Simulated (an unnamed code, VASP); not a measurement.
# Ge2H (Ge(100) slab, H on both faces): VASP beside the unnamed code

One calculation is typed for both programs; each brings its own data sets. How far apart do they land? Of the first pair: The structure shown is the start of the unnamed-code relaxation below; VASP solves that cell, so the two are compared at the walk's first step.

Method: plane waves, with VASP 6.6.1 beside it; revPBE, in the unnamed code.

## Step 1: The starting structure

The cell holds 108 atoms: 72 Ge and 36 H. Cell: a = 12.002 Å, b = 12.002 Å, c = 23.668 Å, α = 90.0°, β = 90.0°, γ = 90.0°. It derives from Ge (diamond-structure). As first built, before any earlier steps moved the atoms or strained the cell (in the runner's words): diamond-structure Ge (a = 5.658 A), (100) slab of 8 atomic planes, 3 x 3 surface cells, H on the broken bonds of both faces; displaced by a Gaussian of 0.02 A. Vacuum lies along c.

## Step 2: unnamed code: relaxation, revPBE

The unnamed code runs on its default PAW (the set named soft_2) files.

The two programs are compared at the cell with which this relaxation starts, whose forces are those of its first step.

input.yaml

```yaml
crystal:
  lattice:
    - [12.00243, 0.0, 0.0]
    - [0.0, 12.00243, 0.0]
    - [0.0, 0.0, 23.66819]
  atoms:
    - { symbol: Ge, position: [0.16692, 0.16853, 0.28965] }
    - { symbol: Ge, position: [0.0018, 0.16986, 0.35027] }
    - { symbol: Ge, position: [0.00106, 0.33303, 0.40965] }
    - { symbol: Ge, position: [0.17074, 0.0, 0.46998] }
    - { symbol: Ge, position: [0.16501, 0.16653, 0.52975] }
    - { symbol: Ge, position: [0.00286, 0.16898, 0.59067] }
    - { symbol: Ge, position: [0.00474, 0.9996, 0.6498] }
    - { symbol: Ge, position: [0.16586, 0.99816, 0.70917] }
    - { symbol: Ge, position: [0.16799, 0.49802, 0.29041] }
    - { symbol: Ge, position: [0.99997, 0.50141, 0.35133] }
    - { symbol: Ge, position: [0.00092, 0.66747, 0.41023] }
    - { symbol: Ge, position: [0.17053, 0.33528, 0.46966] }
    - { symbol: Ge, position: [0.16852, 0.49931, 0.52917] }
    - { symbol: Ge, position: [0.00479, 0.50118, 0.59071] }
    - { symbol: Ge, position: [0.00215, 0.33325, 0.64916] }
    - { symbol: Ge, position: [0.16708, 0.33445, 0.7079] }
    - { symbol: Ge, position: [0.16954, 0.83328, 0.29023] }
    - { symbol: Ge, position: [0.00158, 0.83577, 0.35235] }
    - { symbol: Ge, position: [0.00154, 0.00182, 0.40914] }
    - { symbol: Ge, position: [0.16606, 0.66608, 0.47065] }
    - { symbol: Ge, position: [0.16751, 0.83399, 0.52984] }
    - { symbol: Ge, position: [0.00042, 0.83551, 0.5899] }
    - { symbol: Ge, position: [0.00066, 0.66642, 0.64884] }
    - { symbol: Ge, position: [0.16953, 0.66472, 0.70938] }
    - { symbol: Ge, position: [0.50133, 0.16928, 0.29167] }
    - { symbol: Ge, position: [0.33643, 0.16611, 0.35069] }
    - { symbol: Ge, position: [0.33681, 0.33562, 0.40951] }
    - { symbol: Ge, position: [0.49835, 0.99971, 0.47051] }
    - { symbol: Ge, position: [0.50392, 0.16466, 0.52911] }
    - { symbol: Ge, position: [0.33417, 0.16373, 0.58981] }
[... 72 atom lines left out ...]
    - { symbol: H, position: [0.83454, 0.23233, 0.74686] }
    - { symbol: H, position: [0.83509, 0.43701, 0.7454] }
    - { symbol: H, position: [0.83569, 0.72889, 0.2541] }
    - { symbol: H, position: [0.8373, 0.93581, 0.25312] }
    - { symbol: H, position: [0.83681, 0.77185, 0.74649] }
    - { symbol: H, position: [0.83737, 0.56157, 0.74551] }
kpoints:
  mp_grid: { grid: [1, 1, 1] }
hamiltonian:
  xc: revpbe
scf:
  occupations: { method: fermi_dirac, width: 0.025 }
output:
  forces: true
relax:
  f_tol: 0.03
  max_steps: 53
```

Started as:

```
dft run input.yaml --threads 4 --pin off --max-ram 8192MiB --backend cpu --events-out ev --progress --plain --runs-dir out
```

Numbers of over 12 decimals in the logs are rounded to 6 here.

Output:

```text
Engine: dft, aarch64-unknown-linux-gnu
Pseudopotentials: kind: paw
Pseudopotential: Ge, paw, valence charge 14, recommended cutoff 420 eV (normal), Ge.paw
Pseudopotential: H, paw, valence charge 1, recommended cutoff 420 eV (normal), H.paw
Functional definition: revPBE
  parameter kappa = 1.245
  parameter beta = 0.066725
  exchange = pbe_x(kappa = kappa, mu = beta*pi^2/3)
  correlation = pbe_c(beta = beta)
Crystal: 108 atoms, lattice volume = 3409.600 Å³
Basis set: ecut = 420 eV, 66647 PW (Γ), exchange–correlation on 162×162×320 points (8 copies of the dense FFT grid, shifted against one another)
Bands: 630, of which v1, the nominal top of the filled ones, is band 522 counted from 1 (521 counted from 0)
Symmetry: 1 space group operations
Space group: P1 (ITA 1), of the structure as read, at distance tolerance 1.5e-4 Å
k-points: 1
Non-local potential: Ge, projectors of the file, l = 0: 2, l = 1: 2, l = 2: 3, l = 3: 1
Non-local potential: H, projectors of the file, l = 0: 2, l = 1: 1
PAW form: soft (Blöchl's): semilocal exchange-correlation on the pseudo side does not see the compensation charge
PAW frozen core: Ge, regenerated for the run's functional, and the local potential with it (the file was generated under x = pbe(κ = 0.804, μ = 0.219515), c = pbe(β = 0.066725))
PAW one-centre angular grid: Ge, 590 points (default); XC on 64 Gauss nodes
PAW one-centre angular grid: H, 110 points (default); XC on 64 Gauss nodes
Initial density: superposition of atomic densities (neutral atoms: chi_scale 0, normalization atom), corrected by the library's trained network
Initial wavefunctions: pseudopotential atomic-orbital guess
Functional: x = revpbe(κ = 1.245, μ = 0.219515), c = pbe(β = 0.066725)
SCF iter   1: F=—  HF=-310085.551939 eV  |F-HF|=—  |Δ(HF+E_count)|=         —  Δρ=3.31e-3  dr2=4.56e-1  ethr=1.77e-3  ⟨swp⟩=6.0  Hψ=2307  notcnv=0  defer=12
preconditioner: auto → Resta (q_TF=auto, 2.240 Å⁻¹)  ε∞=1.9  [insulator: Δε(μ)=1.036 eV  Ē_g=21.896 eV  σ=0.025 eV  W_gap=1.00  n_scr=660 (ndim 8)  ℏωp=20.5 eV  f_vac=0.455  D(μ)=0.00/eV (n_scr^D=0)  ε∞_Penn≈1.9  vacuum switching on, ρ_ref=3.5e-2 e/Å³]
SCF iter   2: F=—  HF=-310085.530050 eV  |F-HF|=—  |Δ(HF+E_count)|=   2.19e-2  Δρ=1.57e-3  dr2=3.55e-1  ethr=4.37e-5  ⟨swp⟩=4.0  Hψ=1265  notcnv=0  defer=99
SCF iter   3: F=—  HF=-310085.506794 eV  |F-HF|=—  |Δ(HF+E_count)|=   2.33e-2  Δρ=1.22e-3  dr2=1.36e-1  ethr=3.40e-5  ⟨swp⟩=3.0  Hψ=643  notcnv=0  defer=99
SCF iter   4: F=—  HF=-310085.497389 eV  |F-HF|=—  |Δ(HF+E_count)|=   9.40e-3  Δρ=6.07e-4  dr2=1.89e-2  ethr=1.30e-5  ⟨swp⟩=2.0  Hψ=613  notcnv=0  defer=99
SCF iter   5: F=—  HF=-310085.496560 eV  |F-HF|=—  |Δ(HF+E_count)|=   8.29e-4  Δρ=1.84e-4  dr2=2.81e-3  ethr=1.81e-6  ⟨swp⟩=2.0  Hψ=734  notcnv=0  defer=99
SCF iter   6: F=—  HF=-310085.496467 eV  |F-HF|=—  |Δ(HF+E_count)|=   9.35e-5  Δρ=7.88e-5  dr2=3.82e-4  ethr=2.69e-7  ⟨swp⟩=2.0  Hψ=727  notcnv=0  defer=99
SCF iter   7: F=—  HF=-310085.496570 eV  |F-HF|=—  |Δ(HF+E_count)|=   1.04e-4  Δρ=3.39e-5  dr2=9.70e-5  ethr=3.66e-8  ⟨swp⟩=3.0  Hψ=1053  notcnv=0  defer=99
SCF iter   8: F=-310085.496596 eV  HF=-310085.496593 eV  |F-HF|=3.67e-6  |Δ(HF+E_count)|=   2.22e-5  Δρ=1.60e-5  dr2=7.05e-6  ethr=2.16e-9  ⟨swp⟩=3.0  Hψ=1809  notcnv=0
SCF 1 converged in 8 iterations: F = -310085.496596 eV  dr2 = 7.05e-6
  greatest PAW one-centre occupation: 0.998 electrons in one spin orbital (limit 2), on the Ge atom at site 40 (counted from 0), in its partial waves of l = 2
relax step   1: F+E_penalty+E_count = -310085.49659628 eV  Δ(F+E_penalty+E_count) = +0.000e0 eV  max|allowed force component| = 1.393e0 eV/Å  Δτ_max = 0.0000 Å  (8 SCF iters, dr2 threshold 2.25e-5 eV, accepted)
Initial density: handed on by an earlier stage of this run
Initial wavefunctions: those handed on with the density
iter 1 solved again at ethr=1.90e-4 eV; its pass at ethr=3.10e-3 eV (dr2=1.98e0 eV) is discarded
SCF iter   1: F=—  HF=-310087.058561 eV  |F-HF|=—  |Δ(HF+E_count)|=         —  Δρ=7.73e-3  dr2=1.96e0  ethr=1.90e-4  ⟨swp⟩=2.0  Hψ=1825  notcnv=0  defer=97
preconditioner: auto → Resta (q_TF=auto, 2.240 Å⁻¹)  ε∞=1.9  [insulator: Δε(μ)=0.972 eV  Ē_g=21.814 eV  σ=0.025 eV  W_gap=1.00  n_scr=660 (ndim 8)  ℏωp=20.5 eV  f_vac=0.451  D(μ)=0.00/eV (n_scr^D=0)  ε∞_Penn≈1.9  vacuum switching on, ρ_ref=3.5e-2 e/Å³]
SCF iter   2: F=—  HF=-310086.843021 eV  |F-HF|=—  |Δ(HF+E_count)|=   2.16e-1  Δρ=3.35e-3  dr2=9.64e-1  ethr=1.87e-4  ⟨swp⟩=4.0  Hψ=694  notcnv=0  defer=97
SCF iter   3: F=—  HF=-310086.796796 eV  |F-HF|=—  |Δ(HF+E_count)|=   4.62e-2  Δρ=2.46e-3  dr2=6.00e-1  ethr=9.23e-5  ⟨swp⟩=3.0  Hψ=808  notcnv=0  defer=97
SCF iter   4: F=—  HF=-310086.731757 eV  |F-HF|=—  |Δ(HF+E_count)|=   6.50e-2  Δρ=7.67e-4  dr2=1.65e-2  ethr=5.75e-5  ⟨swp⟩=4.0  Hψ=648  notcnv=0  defer=97
[...]
- { symbol: Ge, position: [0.00209898, 0.329718, 0.408343] }
    - { symbol: Ge, position: [0.168712, -0.00612089, 0.469650] }
    - { symbol: Ge, position: [0.168667, 0.160225, 0.530701] }
    - { symbol: Ge, position: [0.00204925, 0.153865, 0.591669] }
    - { symbol: Ge, position: [0.00189851, 0.986868, 0.652881] }
    - { symbol: Ge, position: [0.168598, 1.019802, 0.709537] }
    - { symbol: Ge, position: [0.168803, 0.460081, 0.290540] }
    - { symbol: Ge, position: [1.001922, 0.496304, 0.346917] }
    - { symbol: Ge, position: [0.0020017, 0.663050, 0.408358] }
    - { symbol: Ge, position: [0.168563, 0.327198, 0.469651] }
    - { symbol: Ge, position: [0.168864, 0.493564, 0.530695] }
    - { symbol: Ge, position: [0.00226246, 0.487208, 0.591664] }
    - { symbol: Ge, position: [0.00216181, 0.320196, 0.652867] }
    - { symbol: Ge, position: [0.168922, 0.353153, 0.709495] }
    - { symbol: Ge, position: [0.169132, 0.793343, 0.290623] }
    - { symbol: Ge, position: [0.00217326, 0.829644, 0.346940] }
    - { symbol: Ge, position: [0.00224837, -0.00359881, 0.408357] }
    - { symbol: Ge, position: [0.168506, 0.660544, 0.469645] }
    - { symbol: Ge, position: [0.168663, 0.826896, 0.530698] }
    - { symbol: Ge, position: [0.0020521, 0.820552, 0.591669] }
    - { symbol: Ge, position: [0.00230053, 0.653532, 0.652863] }
    - { symbol: Ge, position: [0.169023, 0.686444, 0.709540] }
    - { symbol: Ge, position: [0.502258, 0.191959, 0.290530] }
    - { symbol: Ge, position: [0.335819, 0.158273, 0.347559] }
[...]
- { symbol: Ge, position: [0.835312, 0.793458, 0.290535] }
    - { symbol: Ge, position: [0.668647, 0.824904, 0.347547] }
    - { symbol: Ge, position: [0.668845, -0.00860097, 0.408805] }
    - { symbol: Ge, position: [0.835553, 0.660515, 0.469662] }
    - { symbol: Ge, position: [0.835451, 0.826880, 0.530700] }
    - { symbol: Ge, position: [0.668885, 0.818619, 0.591728] }
    - { symbol: Ge, position: [0.668995, 0.651694, 0.652994] }
    - { symbol: Ge, position: [0.835576, 0.686556, 0.709481] }
    - { symbol: H, position: [0.166023, -0.00148087, 0.284042] }
    - { symbol: H, position: [0.170460, 0.173955, 0.229680] }
    - { symbol: H, position: [0.167900, 0.972301, 0.770351] }
    - { symbol: H, position: [0.169808, 0.148008, 0.716341] }
    - { symbol: H, position: [0.170109, 0.507383, 0.229690] }
    - { symbol: H, position: [0.165474, 0.331884, 0.284001] }
    - { symbol: H, position: [0.168300, 0.305749, 0.770328] }
    - { symbol: H, position: [0.170206, 0.481373, 0.716227] }
    - { symbol: H, position: [0.166093, 0.665105, 0.284243] }
    - { symbol: H, position: [0.170348, 0.840381, 0.229719] }
    - { symbol: H, position: [0.168181, 0.638963, 0.770359] }
    - { symbol: H, position: [0.170349, 0.814653, 0.716336] }
    - { symbol: H, position: [0.502226, 0.145069, 0.229602] }
    - { symbol: H, position: [0.502387, 0.320249, 0.284384] }
    - { symbol: H, position: [0.501971, 0.972688, 0.770295] }
    - { symbol: H, position: [0.501806, 0.148101, 0.715951] }
    - { symbol: H, position: [0.501972, 0.478415, 0.229616] }
    - { symbol: H, position: [0.501722, 0.653565, 0.284417] }
    - { symbol: H, position: [0.502157, 0.305987, 0.770291] }
    - { symbol: H, position: [0.502101, 0.481424, 0.715964] }
    - { symbol: H, position: [0.502310, 0.986869, 0.284318] }
    - { symbol: H, position: [0.502200, 0.811593, 0.229620] }
    - { symbol: H, position: [0.502238, 0.639342, 0.770310] }
    - { symbol: H, position: [0.502406, 0.814765, 0.715971] }
[...]
- { symbol: H, position: [0.833802, 0.507285, 0.229704] }
    - { symbol: H, position: [0.838042, 0.331875, 0.284089] }
    - { symbol: H, position: [0.836233, 0.305736, 0.770357] }
    - { symbol: H, position: [0.834173, 0.481384, 0.716279] }
    - { symbol: H, position: [0.838681, 0.665274, 0.283974] }
    - { symbol: H, position: [0.834047, 0.840762, 0.229685] }
    - { symbol: H, position: [0.834398, 0.814798, 0.716150] }
    - { symbol: H, position: [0.836204, 0.639249, 0.770333] }
```

It took 15 min on 4 threads of Arm Neoverse V1, shared host.

In the SCF lines HF is the Harris–Foulkes energy and dr2 the Hartree energy of the density residual, in eV; the loop may stop once dr2 is under the threshold and the program's other checks hold. Hψ counts applications of the Hamiltonian.

## Step 3: VASP: single point, revPBE, start cell, pair 1

The same cell, functional, mesh and smearing now go to VASP, with its own data sets.

Lines of VASP's logs that name or quote its potential files are left out.

INCAR

```
SYSTEM = Ge2H
PREC = Accurate
ENCUT = 410
EDIFF = 1E-06
NELM = 120
ISMEAR = -1
SIGMA = 0.025
LREAL = Auto
ALGO = Normal
GGA = RE
NBANDS = 608
LORBIT = 11
LWAVE = .FALSE.
LCHARG = .FALSE.
ISIF = 2
LASPH = .TRUE.
GGA_COMPAT = .FALSE.
EFERMI = MIDGAP
NCORE = 2
```

POSCAR

```
Ge2H
1.0
   12.0024300000      0.0000000000      0.0000000000
    0.0000000000     12.0024300000      0.0000000000
    0.0000000000      0.0000000000     23.6681900000
Ge H
72 36
Direct
    0.1669161995      0.1685325388      0.2896503704
    0.0017996356      0.1698572706      0.3502718205
    0.0010581191      0.3330325609      0.4096510971
    0.1707404251      0.0000000000      0.4699810167
    0.1650082525      0.1665329437      0.5297490007
    0.0028577546      0.1689824477      0.5906704315
    0.0047407067      0.9995975815      0.6498004283
    0.1658580804      0.9981562067      0.7091712548
    0.1679909818      0.4980158185      0.2904108848
    0.9999725056      0.5014067985      0.3513280906
    0.0009164811      0.6674731700      0.4102299331
    0.1705321339      0.3352821054      0.4696599106
    0.1685158755      0.4993072236      0.5291701647
    0.0047906966      0.5011818440      0.5907084572
    0.0021495647      0.3332491837      0.6491582162
    0.1670828324      0.3344489408      0.7078995056
    0.1695406680      0.8332812605      0.2902292064
    0.0015830128      0.8357724228      0.3523505600
    0.0015413545      0.0018162989      0.4091398624
    0.1660580399      0.6660817851      0.4706485794
    0.1675077463      0.8339894505      0.5298419524
    0.0004165823      0.8355141417      0.5899014669
    0.0006582000      0.6664233826      0.6488413351
    0.1695323364      0.6647237268      0.7093782837
    0.5013318136      0.1692823870      0.2916699587
    0.3364318725      0.1661080298      0.3506901035
    0.3368067966      0.3356237029      0.4095116695
    0.4983490843      0.9997058929      0.4705091517
    0.5039229556      0.1646583234      0.5291110136
    0.3341739964      0.1637335106      0.5898085151
[... 72 atom lines left out ...]
    0.8345393391      0.2323279536      0.7468589698
    0.8350892278      0.4370115052      0.7454013171
    0.8356891063      0.7288940656      0.2541005459
    0.8372971140      0.9358104984      0.2531203273
    0.8368138785      0.7718520333      0.7464913878
    0.8373720988      0.5615696155      0.7455111692
```

KPOINTS

```
Automatic mesh
0
Gamma
1 1 1
0 0 0
```

PAW data sets: Ge_d and H (PBE family, release 64).

Started as:

```
mpirun -np 8 vasp_gam
```

Output:

```text
[banner, memory and clock lines left out]
running    8 mpi-ranks, on    1 nodes
[...]
|                                                                             |
|               ----> ADVICE to this user running VASP <----                  |
|                                                                             |
|     You enforced a specific xc type in the INCAR file but a different       |
|     [... a line on the potential file left out ...]
|     I HOPE YOU KNOW WHAT YOU ARE DOING!                                     |
|                                                                             |

 LDA part: xc-table for (Slater+PW92), standard interpolation
 POSCAR, INCAR and KPOINTS ok, starting setup
[...]
entering main loop
       N       E                     dE             d eps       ncg     rms          rms(c)
DAV:   1     0.184245630998E+05    0.18425E+05   -0.43619E+05  1320   0.373E+03
DAV:   2     0.414014332368E+04   -0.14284E+05   -0.13936E+05  1440   0.920E+02
DAV:   3     0.189432154492E+03   -0.39507E+04   -0.37753E+04  1552   0.271E+02
DAV:   4    -0.381232892661E+03   -0.57067E+03   -0.55016E+03  1448   0.113E+02
[...]
DAV:  23    -0.406679107413E+03   -0.12252E-04   -0.30381E-06   992   0.876E-03    0.668E-04
DAV:  24    -0.406679109284E+03   -0.18704E-05   -0.12012E-06   800   0.519E-03    0.466E-04
DAV:  25    -0.406679109584E+03   -0.30050E-06   -0.39056E-07   792   0.335E-03
   1 F= -.40667911E+03 E0= -.40667911E+03  d E =-.152835E-08
```

[end of part 1 of 2]

[Lines on the potential files, build, host, timing and source positions are cut from VASP's logs without a mark.]

[Logs are printed without paths, hosts, clocks, repeated set-up lines and the standing remarks that a program may print on its own settings, such as how far it seeks lower states.]

[Hosts, paths, dates, database ids (printed as entryN), source tags and the programs' standing remarks are cut or masked in the printed files.]

[VASP runs that did not converge can be left out without a line of their own.]
